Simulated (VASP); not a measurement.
Here is the system:

```
CELL_PARAMETERS angstrom
      3.83366     0.00000     0.00000
     -1.91683     3.32005     0.00000
      0.00000     0.00000     6.24790
ATOMIC_POSITIONS crystal
  Sn 0.00000 0.00000 0.00000
  Se 0.33333 0.66667 0.25212
  Se 0.66667 0.33333 0.74788
```

Calculation: r2SCAN+rVV10, VASP's PBE PAW potentials (set 64) (plane waves; VASP). Run with 400 eV cut-off, 8×8×4 Γ-centred mesh, tetrahedra with Blöchl corrections, potentials Sn_d Se.

The run also computes the bands along a high-symmetry path, with 6 k-points per segment, and its time includes this.

Task: The job: SnSe$_{2}$ (space group P-3m1), 3 atoms, r2SCAN+rVV10, static run, 400 eV, 8×8×4 Γ-centred mesh. Roughly how much core time does it take on a busy server core?

Result: About 3 core-minutes (one run on a shared machine, a rough figure). It had 35 irreducible k-points, 17 bands, up to 1454 plane waves and 21 electronic steps.

The structure comes from a measured SnSe2 entry (P-3m1) of the Crystallography Open Database, whose conditions weren't checked. It was relaxed first.
